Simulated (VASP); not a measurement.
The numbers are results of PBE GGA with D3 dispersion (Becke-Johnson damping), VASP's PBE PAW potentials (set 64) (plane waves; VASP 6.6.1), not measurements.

A VASP calculation is set up with these files.

INCAR:
```
SYSTEM = MoTe2 bilayer
PREC = Accurate
ENCUT = 400
EDIFF = 1E-6
NELM = 100
ALGO = Normal
LREAL = .FALSE.
LASPH = .TRUE.
ISMEAR = 0
SIGMA = 0.05
GGA = PE
IVDW = 12
LMAXMIX = 4
LWAVE = .FALSE.
LCHARG = .FALSE.
IBRION = 2
ISIF = 4
NSW = 60
EDIFFG = -0.02
```

POSCAR:
```
MoTe2 bilayer
1
    3.5112338079    -0.0000000000    -0.0000000000
   -1.7556169039     3.0408172600     0.0000000000
    0.0000000000     0.0000000000    26.7145739884
Te Mo
4 2
Direct
  0.3333330000   0.6666670000   0.4368593180
  0.3333330000   0.6666670000   0.3007304765
  0.6666670000   0.3333330000   0.6992695235
  0.6666670000   0.3333330000   0.5631406820
  0.6666670000   0.3333330000   0.3687021677
  0.3333330000   0.6666670000   0.6312978323
```

**KPOINTS**
```
Automatic mesh
0
Gamma
7 7 1
0 0 0
```

POTCAR, in this order: Te Mo_sv (PBE.64 set). Program: vasp_std.

The resulting files:

OSZICAR:
```
...
       N       E                     dE             d eps       ncg     rms          rms(c)
DAV:   1    -0.359935596699E+02    0.12977E-02   -0.13091E-01   496   0.276E+00    0.111E-01
DAV:   2    -0.359941101822E+02   -0.55051E-03   -0.61895E-03   496   0.468E-01    0.446E-02
DAV:   3    -0.359940829004E+02    0.27282E-04   -0.15176E-04   583   0.783E-02    0.500E-02
DAV:   4    -0.359940834726E+02   -0.57223E-06   -0.20149E-05   518   0.217E-02    0.289E-02
DAV:   5    -0.359940805013E+02    0.29713E-05   -0.13453E-05   664   0.212E-02    0.171E-02
DAV:   6    -0.359940806458E+02   -0.14445E-06   -0.25755E-06   416   0.889E-03
   9 F= -.38805884E+02 E0= -.38805884E+02  d E =-.666043E-03
       N       E                     dE             d eps       ncg     rms          rms(c)
DAV:   1    -0.359903465079E+02    0.37340E-02   -0.52311E-01   496   0.552E+00    0.231E-01
DAV:   2    -0.359925557432E+02   -0.22092E-02   -0.24808E-02   496   0.935E-01    0.860E-02
DAV:   3    -0.359924429437E+02    0.11280E-03   -0.63499E-04   567   0.160E-01    0.978E-02
DAV:   4    -0.359924457348E+02   -0.27912E-05   -0.84564E-05   589   0.445E-02    0.548E-02
DAV:   5    -0.359924352150E+02    0.10520E-04   -0.48494E-05   649   0.402E-02    0.334E-02
DAV:   6    -0.359924357355E+02   -0.52045E-06   -0.96153E-06   566   0.171E-02
  10 F= -.38806786E+02 E0= -.38806786E+02  d E =-.156841E-02
       N       E                     dE             d eps       ncg     rms          rms(c)
DAV:   1    -0.359804006266E+02    0.12035E-01   -0.20918E+00   496   0.110E+01    0.460E-01
DAV:   2    -0.359892582012E+02   -0.88576E-02   -0.99290E-02   503   0.187E+00    0.172E-01
DAV:   3    -0.359888049601E+02    0.45324E-03   -0.25450E-03   567   0.318E-01    0.196E-01
DAV:   4    -0.359888167602E+02   -0.11800E-04   -0.33269E-04   582   0.889E-02    0.109E-01
DAV:   5    -0.359887703350E+02    0.46425E-04   -0.20123E-04   649   0.822E-02    0.667E-02
DAV:   6    -0.359887727679E+02   -0.24329E-05   -0.38603E-05   567   0.344E-02    0.277E-02
DAV:   7    -0.359887731394E+02   -0.37155E-06   -0.18778E-05   616   0.224E-02    0.114E-02
DAV:   8    -0.359887731866E+02   -0.47144E-07   -0.34405E-06   494   0.111E-02
  11 F= -.38808241E+02 E0= -.38808241E+02  d E =-.302339E-02
       N       E                     dE             d eps       ncg     rms          rms(c)
DAV:   1    -0.359460781855E+02    0.42695E-01   -0.83690E+00   496   0.221E+01    0.928E-01
DAV:   2    -0.359819417384E+02   -0.35864E-01   -0.39975E-01   503   0.376E+00    0.345E-01
DAV:   3    -0.359800725732E+02    0.18692E-02   -0.10071E-02   567   0.633E-01    0.394E-01
DAV:   4    -0.359801182388E+02   -0.45666E-04   -0.13295E-03   596   0.178E-01    0.219E-01
DAV:   5    -0.359799172091E+02    0.20103E-03   -0.85253E-04   649   0.170E-01    0.136E-01
DAV:   6    -0.359799290154E+02   -0.11806E-04   -0.15740E-04   553   0.706E-02    0.551E-02
DAV:   7    -0.359799280964E+02    0.91904E-06   -0.68299E-05   648   0.435E-02    0.235E-02
DAV:   8    -0.359799286921E+02   -0.59574E-06   -0.11718E-05   519   0.195E-02    0.916E-03
DAV:   9    -0.359799305642E+02   -0.18721E-05   -0.48045E-06   570   0.940E-03    0.629E-03
DAV:  10    -0.359799312044E+02   -0.64013E-06   -0.72044E-07   312   0.402E-03
  12 F= -.38809729E+02 E0= -.38809729E+02  d E =-.451132E-02
       N       E                     dE             d eps       ncg     rms          rms(c)
DAV:   1    -0.359744461604E+02    0.54844E-02   -0.65842E-01   496   0.619E+00    0.263E-01
DAV:   2    -0.359772308510E+02   -0.27847E-02   -0.31176E-02   503   0.105E+00    0.957E-02
DAV:   3    -0.359770904695E+02    0.14038E-03   -0.79179E-04   567   0.177E-01    0.111E-01
DAV:   4    -0.359770942507E+02   -0.37812E-05   -0.10479E-04   596   0.498E-02    0.619E-02
DAV:   5    -0.359770800960E+02    0.14155E-04   -0.62263E-05   641   0.456E-02    0.384E-02
DAV:   6    -0.359770809227E+02   -0.82672E-06   -0.12074E-05   561   0.193E-02    0.153E-02
DAV:   7    -0.359770816695E+02   -0.74684E-06   -0.56259E-06   552   0.124E-02
  13 F= -.38809797E+02 E0= -.38809797E+02  d E =-.457903E-02
       N       E                     dE             d eps       ncg     rms          rms(c)
DAV:   1    -0.359745641299E+02    0.25168E-02   -0.18878E-01   496   0.327E+00    0.189E-01
DAV:   2    -0.359752892750E+02   -0.72515E-03   -0.90563E-03   503   0.562E-01    0.756E-02
DAV:   3    -0.359752434812E+02    0.45794E-04   -0.29180E-04   525   0.103E-01    0.623E-02
DAV:   4    -0.359752412956E+02    0.21856E-05   -0.40990E-05   547   0.291E-02    0.407E-02
DAV:   5    -0.359752372651E+02    0.40305E-05   -0.11282E-05   587   0.207E-02    0.209E-02
DAV:   6    -0.359752370100E+02    0.25508E-06   -0.38294E-06   507   0.966E-03
  14 F= -.38810100E+02 E0= -.38810100E+02  d E =-.303040E-03
       N       E                     dE             d eps       ncg     rms          rms(c)
DAV:   1    -0.359634407275E+02    0.11797E-01   -0.16980E+00   496   0.982E+00    0.568E-01
DAV:   2    -0.359699417353E+02   -0.65010E-02   -0.80498E-02   503   0.168E+00    0.226E-01
DAV:   3    -0.359695262732E+02    0.41546E-03   -0.24476E-03   532   0.301E-01    0.186E-01
DAV:   4    -0.359695019861E+02    0.24287E-04   -0.34640E-04   611   0.853E-02    0.122E-01
DAV:   5    -0.359694595702E+02    0.42416E-04   -0.10483E-04   587   0.629E-02    0.633E-02
DAV:   6    -0.359694541075E+02    0.54627E-05   -0.34834E-05   657   0.284E-02    0.226E-02
DAV:   7    -0.359694555695E+02   -0.14621E-05   -0.80879E-06   570   0.124E-02    0.133E-02
DAV:   8    -0.359694559859E+02   -0.41632E-06   -0.50669E-06   509   0.974E-03
  15 F= -.38810781E+02 E0= -.38810781E+02  d E =-.983938E-03
       N       E                     dE             d eps       ncg     rms          rms(c)
DAV:   1    -0.359326420048E+02    0.36814E-01   -0.67899E+00   496   0.196E+01    0.115E+00
DAV:   2    -0.359587706460E+02   -0.26129E-01   -0.32226E-01   503   0.337E+00    0.455E-01
DAV:   3    -0.359570929216E+02    0.16777E-02   -0.97509E-03   532   0.600E-01    0.374E-01
DAV:   4    -0.359569858481E+02    0.10707E-03   -0.13695E-03   611   0.170E-01    0.244E-01
DAV:   5    -0.359568022419E+02    0.18361E-03   -0.43168E-04   587   0.129E-01    0.128E-01
DAV:   6    -0.359567785586E+02    0.23683E-04   -0.13780E-04   657   0.567E-02    0.460E-02
DAV:   7    -0.359567822887E+02   -0.37300E-05   -0.33722E-05   636   0.255E-02    0.275E-02
DAV:   8    -0.359567825666E+02   -0.27791E-06   -0.21713E-05   572   0.195E-02    0.164E-02
DAV:   9    -0.359567855813E+02   -0.30147E-05   -0.19221E-06   466   0.632E-03    0.119E-02
DAV:  10    -0.359567881902E+02   -0.26089E-05   -0.61465E-07   319   0.382E-03    0.773E-03
DAV:  11    -0.359567908679E+02   -0.26777E-05   -0.43155E-07   320   0.226E-03    0.314E-03
DAV:  12    -0.359567948097E+02   -0.39418E-05   -0.63638E-07   336   0.229E-03    0.137E-03
DAV:  13    -0.359567967438E+02   -0.19341E-05   -0.41219E-07   334   0.174E-03    0.306E-03
DAV:  14    -0.359567969868E+02   -0.24302E-06   -0.59319E-08   262   0.832E-04
  16 F= -.38811131E+02 E0= -.38811131E+02  d E =-.133424E-02
       N       E                     dE             d eps       ncg     rms          rms(c)
DAV:   1    -0.359586013227E+02   -0.18046E-02   -0.48848E-01   496   0.527E+00    0.302E-01
DAV:   2    -0.359604781797E+02   -0.18769E-02   -0.23428E-02   503   0.906E-01    0.120E-01
DAV:   3    -0.359603541355E+02    0.12404E-03   -0.73539E-04   525   0.164E-01    0.101E-01
DAV:   4    -0.359603474958E+02    0.66397E-05   -0.10330E-04   603   0.461E-02    0.665E-02
DAV:   5    -0.359603348534E+02    0.12642E-04   -0.28274E-05   587   0.326E-02    0.345E-02
DAV:   6    -0.359603328314E+02    0.20220E-05   -0.11069E-05   649   0.161E-02    0.121E-02
DAV:   7    -0.359603337547E+02   -0.92327E-06   -0.26417E-06   432   0.722E-03
  17 F= -.38811173E+02 E0= -.38811173E+02  d E =-.137587E-02
```

### OUTCAR
```
------------------------ aborting loop because EDIFF is reached ----------------------------------------
 Edisp (eV)   -2.85084
  FORCE on cell =-STRESS in cart. coord.  units (eV):
  Direction    XX          YY          ZZ          XY          YZ          ZX
  --------------------------------------------------------------------------------------
  Total      -0.36191    -0.36191    -0.18975     0.00000     0.00000     0.00000
  in kB      -2.03289    -2.03289    -1.06585     0.00000     0.00000     0.00000
  external pressure =       -1.71 kB  Pullay stress =        0.00 kB
  volume of cell :      285.23
      direct lattice vectors                 reciprocal lattice vectors
     3.503964102 -0.000000000  0.000000000     0.285391052  0.164770599  0.000000000
    -1.751982051  3.034521952  0.000000000     0.000000000  0.329541198  0.000000000
    -0.000000000 -0.000000000 26.825535018    -0.000000000 -0.000000000  0.037277914
 POSITION                                       TOTAL-FORCE (eV/Angst)
 -----------------------------------------------------------------------------------
     -0.00000      2.02302     11.81824         0.000000      0.000000     -0.009484
     -0.00000      2.02302      8.18413        -0.000000     -0.000000      0.007527
      1.75198      1.01151     18.64140         0.000000      0.000000     -0.007527
      1.75198      1.01151     15.00729        -0.000000     -0.000000      0.009484
      1.75198      1.01151     10.00063         0.000000      0.000000     -0.013399
     -0.00000      2.02302     16.82491        -0.000000     -0.000000      0.013399
 -----------------------------------------------------------------------------------
    total drift:                                0.000000      0.000000      0.000000
  FREE ENERGIE OF THE ION-ELECTRON SYSTEM (eV)
  ---------------------------------------------------
  free  energy   TOTEN  =       -38.8111726264 eV

  energy  without entropy=      -38.8111726264  energy(sigma->0) =      -38.81117263

 reached required accuracy - stopping structural energy minimisation
```
(Selected blocks of OUTCAR.)

**CONTCAR**
```
MoTe2 bilayer
   1.00000000000000
     3.5039641015335019   -0.0000000000306162    0.0000000000000000
    -1.7519820507433694    3.0345219519556279    0.0000000000000000
    -0.0000000000000003   -0.0000000000000001   26.8255350183838175
  Te              Mo
     4     2
Direct
     0.3333330000000032    0.6666669999999968    0.4405594337960173
     0.3333330000000032    0.6666669999999968    0.3050873975978042
     0.6666669999999968    0.3333330000000032    0.6949126024021959
     0.6666669999999968    0.3333330000000032    0.5594405662039826
     0.6666669999999968    0.3333330000000032    0.3728026154373698
     0.3333330000000032    0.6666669999999968    0.6271973845626300
```

The cell holds a wide vacuum, so values per volume refer to the whole cell.

The cell is a sheet with vacuum, built from a generated structure.
